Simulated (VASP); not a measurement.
These are MS2 meta-GGA, VASP's PBE PAW potentials (set 64) (plane waves; VASP) values and carry that method's errors.

VASP input:

**KPOINTS**
```
kpoints
0
Gamma
7 7 2
```

INCAR:
```
! general
SYSTEM   =  WS2
PREC     =  Accurate
ENCUT    =  520
LREAL    =  .FALSE.   ! projection in real space or not
LASPH    =  .TRUE.   ! aspherical one-centre terms

! electronic loop
EDIFF    =  1E-6
NELM     =  100   ! most electronic steps
ALGO     =  Normal
LMAXMIX  =  6   ! l cut-off of mixed one-centre charges
LMIXTAU  =  .TRUE.

! smearing
ISMEAR   =  0
SIGMA    =  0.05

! functional
METAGGA  =  MS2

! ions
IBRION   =  2
NSW      =  60
ISIF     =  3
EDIFFG   =  -0.02   ! ionic stop

! output
LWAVE    =  .FALSE.
LCHARG   =  .FALSE.
```

**POSCAR**
```
WS2
1.0
  1.5729433991  -2.7244178629   0.0000000000
  1.5729433991   2.7244178629   0.0000000000
  0.0000000000   0.0000000000  12.3157635214
W S
2 4
Direct
  0.3333330000   0.6666670000   0.2500000000
  0.6666670000   0.3333330000   0.7500000000
  0.3333330000   0.6666670000   0.8774502583
  0.6666670000   0.3333330000   0.3774502583
  0.6666670000   0.3333330000   0.1225497417
  0.3333330000   0.6666670000   0.6225497417
```

POTCAR, in this order: W_sv S (PBE.64 set). Program: vasp_std.

What VASP printed:

### OSZICAR
```
...
   6 F= -.32055122E+02 E0= -.32055122E+02  d E =-.103718E-01
       N       E                     dE             d eps       ncg     rms          rms(c)
DAV:   1    -0.322506368098E+02   -0.19551E+00   -0.16063E+01   992   0.267E+01    0.528E+00
DAV:   2    -0.321152678179E+02    0.13537E+00   -0.20265E+00  1109   0.977E+00    0.284E+00
DAV:   3    -0.320820572850E+02    0.33211E-01   -0.11388E-01  1128   0.213E+00    0.177E+00
DAV:   4    -0.320735404776E+02    0.85168E-02   -0.32818E-02  1093   0.928E-01    0.672E-01
DAV:   5    -0.320744485445E+02   -0.90807E-03   -0.15437E-02  1076   0.997E-01    0.401E-01
DAV:   6    -0.320747359110E+02   -0.28737E-03   -0.22828E-03  1076   0.409E-01    0.203E-01
DAV:   7    -0.320759288813E+02   -0.11930E-02   -0.17566E-03  1069   0.354E-01    0.645E-02
DAV:   8    -0.320760179417E+02   -0.89060E-04   -0.24462E-04  1168   0.122E-01    0.364E-02
DAV:   9    -0.320759526733E+02    0.65268E-04   -0.10568E-04  1104   0.884E-02    0.264E-02
DAV:  10    -0.320760193073E+02   -0.66634E-04   -0.38580E-05  1153   0.553E-02    0.887E-03
DAV:  11    -0.320759960901E+02    0.23217E-04   -0.32925E-06   960   0.140E-02    0.329E-03
DAV:  12    -0.320760056526E+02   -0.95625E-05   -0.10853E-06   727   0.826E-03    0.233E-03
DAV:  13    -0.320760045456E+02    0.11070E-05   -0.33041E-07   601   0.463E-03    0.106E-03
DAV:  14    -0.320760048735E+02   -0.32792E-06   -0.52441E-08   552   0.155E-03
   7 F= -.32076005E+02 E0= -.32076005E+02  d E =-.312551E-01
       N       E                     dE             d eps       ncg     rms          rms(c)
DAV:   1    -0.326624727485E+02   -0.58647E+00   -0.62540E+01   992   0.527E+01    0.124E+01
DAV:   2    -0.322508506610E+02    0.41162E+00   -0.83811E+00  1140   0.198E+01    0.592E+00
DAV:   3    -0.321121239229E+02    0.13873E+00   -0.52402E-01  1109   0.439E+00    0.406E+00
DAV:   4    -0.320834026839E+02    0.28721E-01   -0.83556E-02  1126   0.152E+00    0.220E+00
DAV:   5    -0.320790952827E+02    0.43074E-02   -0.10770E-01  1064   0.226E+00    0.839E-01
DAV:   6    -0.320791833433E+02   -0.88061E-04   -0.92448E-03  1125   0.752E-01    0.502E-01
DAV:   7    -0.320845298843E+02   -0.53465E-02   -0.50341E-03  1108   0.496E-01    0.196E-01
DAV:   8    -0.320855071211E+02   -0.97724E-03   -0.18359E-03  1139   0.295E-01    0.178E-01
DAV:   9    -0.320855593581E+02   -0.52237E-04   -0.40597E-04  1104   0.160E-01    0.614E-02
DAV:  10    -0.320858066699E+02   -0.24731E-03   -0.25295E-04  1118   0.130E-01    0.395E-02
DAV:  11    -0.320857648750E+02    0.41795E-04   -0.28275E-05  1160   0.417E-02    0.163E-02
DAV:  12    -0.320857984608E+02   -0.33586E-04   -0.14068E-05   977   0.273E-02    0.767E-03
DAV:  13    -0.320857828623E+02    0.15599E-04   -0.27844E-06   942   0.130E-02    0.514E-03
DAV:  14    -0.320857894389E+02   -0.65766E-05   -0.70733E-07   678   0.748E-03    0.865E-04
DAV:  15    -0.320857858321E+02    0.36067E-05   -0.95839E-08   615   0.274E-03    0.270E-04
DAV:  16    -0.320857868230E+02   -0.99085E-06   -0.21205E-08   601   0.115E-03
   8 F= -.32085787E+02 E0= -.32085787E+02  d E =-.410370E-01
       N       E                     dE             d eps       ncg     rms          rms(c)
DAV:   1    -0.325980871617E+02   -0.51230E+00   -0.19406E+01  1078   0.368E+01    0.774E+00
DAV:   2    -0.321860516625E+02    0.41204E+00   -0.34180E+00  1166   0.128E+01    0.376E+00
DAV:   3    -0.320301084430E+02    0.15594E+00   -0.34019E-01  1116   0.319E+00    0.131E+00
DAV:   4    -0.320424660499E+02   -0.12358E-01   -0.71636E-02  1048   0.157E+00    0.749E-01
DAV:   5    -0.320526781482E+02   -0.10212E-01   -0.13339E-02  1034   0.941E-01    0.608E-01
DAV:   6    -0.320575069909E+02   -0.48288E-02   -0.75538E-03  1013   0.712E-01    0.175E-01
DAV:   7    -0.320633653537E+02   -0.58584E-02   -0.94437E-03  1006   0.784E-01    0.184E-01
DAV:   8    -0.320632019813E+02    0.16337E-03   -0.24644E-04  1239   0.116E-01    0.234E-01
DAV:   9    -0.320640402983E+02   -0.83832E-03   -0.24078E-04  1119   0.112E-01    0.208E-01
DAV:  10    -0.320646367191E+02   -0.59642E-03   -0.22335E-04  1083   0.108E-01    0.141E-01
DAV:  11    -0.320647713773E+02   -0.13466E-03   -0.47746E-05  1167   0.544E-02    0.913E-02
DAV:  12    -0.320648039865E+02   -0.32609E-04   -0.25082E-05  1071   0.357E-02    0.512E-02
DAV:  13    -0.320648206525E+02   -0.16666E-04   -0.10386E-05  1004   0.242E-02    0.241E-02
DAV:  14    -0.320648220774E+02   -0.14249E-05   -0.51622E-07   776   0.668E-03    0.208E-02
DAV:  15    -0.320648213842E+02    0.69317E-06   -0.38848E-07   643   0.490E-03
   9 F= -.32064821E+02 E0= -.32064821E+02  d E =0.209654E-01
       N       E                     dE             d eps       ncg     rms          rms(c)
DAV:   1    -0.324800027194E+02   -0.41518E+00   -0.11367E+01  1106   0.275E+01    0.611E+00
DAV:   2    -0.321112298378E+02    0.36877E+00   -0.17552E+00  1172   0.935E+00    0.262E+00
DAV:   3    -0.320645606939E+02    0.46669E-01   -0.17676E-01  1102   0.275E+00    0.796E-01
DAV:   4    -0.320572756309E+02    0.72851E-02   -0.42733E-02  1055   0.145E+00    0.725E-01
DAV:   5    -0.320730455896E+02   -0.15770E-01   -0.10973E-02   992   0.995E-01    0.570E-01
DAV:   6    -0.320873829483E+02   -0.14337E-01   -0.11006E-02   992   0.811E-01    0.119E-01
DAV:   7    -0.320869438284E+02    0.43912E-03   -0.63162E-03   992   0.685E-01    0.103E-01
DAV:   8    -0.320874893625E+02   -0.54553E-03   -0.50919E-04  1146   0.194E-01    0.570E-02
DAV:   9    -0.320876395490E+02   -0.15019E-03   -0.50797E-05  1175   0.567E-02    0.333E-02
DAV:  10    -0.320877727215E+02   -0.13317E-03   -0.14688E-04  1097   0.937E-02    0.899E-03
DAV:  11    -0.320877726696E+02    0.51981E-07   -0.71367E-06  1067   0.239E-02
  10 F= -.32087773E+02 E0= -.32087773E+02  d E =-.198585E-02
       N       E                     dE             d eps       ncg     rms          rms(c)
DAV:   1    -0.320931917904E+02   -0.54191E-02   -0.37778E-01  1034   0.444E+00    0.615E-01
DAV:   2    -0.320881114298E+02    0.50804E-02   -0.28051E-02  1124   0.108E+00    0.242E-01
DAV:   3    -0.320877346853E+02    0.37674E-03   -0.35808E-03  1146   0.467E-01    0.185E-01
DAV:   4    -0.320875786074E+02    0.15608E-03   -0.79762E-04  1162   0.208E-01    0.112E-01
DAV:   5    -0.320878647850E+02   -0.28618E-03   -0.45840E-04  1069   0.205E-01    0.426E-02
DAV:   6    -0.320877912734E+02    0.73512E-04   -0.11974E-04  1069   0.915E-02    0.350E-02
DAV:   7    -0.320878956053E+02   -0.10433E-03   -0.48006E-05  1055   0.660E-02    0.116E-02
DAV:   8    -0.320878173936E+02    0.78212E-04   -0.40084E-05  1090   0.584E-02    0.418E-03
DAV:   9    -0.320878295491E+02   -0.12156E-04   -0.17943E-06   814   0.110E-02    0.323E-03
DAV:  10    -0.320878308896E+02   -0.13406E-05   -0.32237E-07   664   0.465E-03    0.762E-04
DAV:  11    -0.320878311336E+02   -0.24392E-06   -0.25759E-07   573   0.400E-03
  11 F= -.32087831E+02 E0= -.32087831E+02  d E =-.584640E-04
       N       E                     dE             d eps       ncg     rms          rms(c)
DAV:   1    -0.320898887298E+02   -0.20578E-02   -0.89626E-02  1041   0.216E+00    0.304E-01
DAV:   2    -0.320886661847E+02    0.12225E-02   -0.66177E-03  1109   0.526E-01    0.116E-01
DAV:   3    -0.320884427969E+02    0.22339E-03   -0.86799E-04  1125   0.229E-01    0.913E-02
DAV:   4    -0.320885302753E+02   -0.87478E-04   -0.20685E-04  1148   0.107E-01    0.530E-02
DAV:   5    -0.320884703096E+02    0.59966E-04   -0.10862E-04  1055   0.990E-02    0.202E-02
DAV:   6    -0.320885185178E+02   -0.48208E-04   -0.19058E-05  1097   0.352E-02    0.171E-02
DAV:   7    -0.320884772672E+02    0.41251E-04   -0.97272E-06  1055   0.293E-02    0.556E-03
DAV:   8    -0.320885233526E+02   -0.46085E-04   -0.11647E-05  1083   0.319E-02    0.252E-03
DAV:   9    -0.320885143405E+02    0.90121E-05   -0.61744E-07   622   0.686E-03    0.155E-03
DAV:  10    -0.320885136497E+02    0.69083E-06   -0.82895E-08   573   0.235E-03
  12 F= -.32088514E+02 E0= -.32088514E+02  d E =-.740980E-03
```

**OUTCAR**
```
------------------------ aborting loop because EDIFF is reached ----------------------------------------
  FORCE on cell =-STRESS in cart. coord.  units (eV):
  Direction    XX          YY          ZZ          XY          YZ          ZX
  --------------------------------------------------------------------------------------
  Total        0.0242315      0.0242315      0.0287555      0.0000000     -0.0000000      0.0000000
  in kB        0.3336905      0.3336905      0.3959902      0.0000000     -0.0000000      0.0000000
  external PRESSURE =       0.3544571 kB  Pullay stress =       0.0000000 kB
  volume of cell :      116.34
      direct lattice vectors                 reciprocal lattice vectors
     1.582985908 -2.741811998  0.000000000     0.315858781 -0.182361154 -0.000000000
     1.582985908  2.741811998  0.000000000     0.315858781  0.182361154 -0.000000000
     0.000000000  0.000000000 13.403016763    -0.000000000 -0.000000000  0.074610069
 POSITION                                       TOTAL-FORCE (eV/Angst)
 -----------------------------------------------------------------------------------
      1.58299      0.91394      3.35075        -0.000000     -0.000000      0.000000
      1.58299     -0.91394     10.05226         0.000000     -0.000000      0.000000
      1.58299      0.91394     11.61642         0.000000      0.000000      0.004576
      1.58299     -0.91394      4.91492        -0.000000     -0.000000      0.004576
      1.58299     -0.91394      1.78659        -0.000000     -0.000000     -0.004576
      1.58299      0.91394      8.48810         0.000000      0.000000     -0.004576
 -----------------------------------------------------------------------------------
    total drift:                               -0.000153      0.001168     -0.000036
  FREE ENERGIE OF THE ION-ELECTRON SYSTEM (eV)
  ---------------------------------------------------
  free  energy   TOTEN  =       -32.0885136497 eV

  energy  without entropy=      -32.0885136497  energy(sigma->0) =      -32.08851365

 reached required accuracy - stopping structural energy minimisation
```
(Selected blocks of OUTCAR.)

**CONTCAR**
```
WS2
   1.00000000000000
     1.5829859079526154   -2.7418119980819005    0.0000000000000000
     1.5829859079526154    2.7418119980819005    0.0000000000000000
     0.0000000000000000    0.0000000000000000   13.4030167631027659
  W               S
     2     4
Direct
     0.3333330000000032    0.6666669999999968    0.2500000000000000
     0.6666669999999968    0.3333330000000032    0.7500000000000000
     0.3333330000000032    0.6666669999999968    0.8667021696160865
     0.6666669999999968    0.3333330000000032    0.3667021696160865
     0.6666669999999968    0.3333330000000032    0.1332978303839134
     0.3333330000000032    0.6666669999999968    0.6332978303839135
```

### OUTCAR
```
 val. band max:        5.9793668964   @ k =   0.0000   0.0000   0.0000

 cond. band min:       7.5602230150   @ k =   0.1429   0.1429   0.0000


 Fermi energy:         6.4208958231

 k-point     1 :       0.0000    0.0000    0.0000
  band No.  band energies     occupation
      1     -68.3786      2.00000
      2     -68.3786      2.00000
      3     -32.6304      2.00000
      4     -32.6304      2.00000
      5     -32.4650      2.00000
      6     -32.4650      2.00000
      7     -32.4650      2.00000
      8     -32.4650      2.00000
      9      -9.9013      2.00000
     10      -9.8245      2.00000
     11      -8.3050      2.00000
     12      -8.1565      2.00000
     13      -1.2501      2.00000
     14      -0.7713      2.00000
     15       2.6274      2.00000
     16       2.6274      2.00000
     17       2.6314      2.00000
     18       2.6314      2.00000
     19       2.7526      2.00000
     20       3.8696      2.00000
     21       3.8697      2.00000
     22       3.8838      2.00000
     23       3.8839      2.00000
     24       4.0363      2.00000
     25       5.1994      2.00000
     26       5.9794      2.00000
     27       8.7556      0.00000
     28       8.7556      0.00000
     29       8.7601      0.00000
     30       8.7669      0.00000
     31       8.7669      0.00000

 k-point     2 :       0.1429    0.0000    0.0000
  band No.  band energies     occupation
      1     -68.3750      2.00000
      2     -68.3749      2.00000
      3     -32.6167      2.00000
      4     -32.6167      2.00000
      5     -32.5361      2.00000
      6     -32.5361      2.00000
      7     -32.4814      2.00000
      8     -32.4814      2.00000
      9      -9.5642      2.00000
     10      -9.4881      2.00000
     11      -8.1748      2.00000
     12      -8.0399      2.00000
     13      -0.8501      2.00000
     14      -0.3749      2.00000
     15       1.8279      2.00000
     16       1.8421      2.00000
     17       2.1714      2.00000
...
```

Energy and stress use the plane-wave basis of the starting cell. Unless said otherwise, spin-orbit coupling is left out, though it shifts the bands of the heavy elements here.

The compound is WS2 in the 2H layered structure. This run relaxes it, cell included. MS2 has no long-range dispersion term, which layers held together by van der Waals forces need, so the long c axis (13.40 Å, from 12.32 Å at the start) isn't a reliable layer spacing. Symmetry was kept, so distortions that lower it aren't found. The starting cell isn't relaxed for MS2: its pressure there is 2.3 GPa. The band edges are the extremes on the 7 × 7 × 2 mesh, which misses K, so the true conduction band minimum may lie elsewhere and lower.
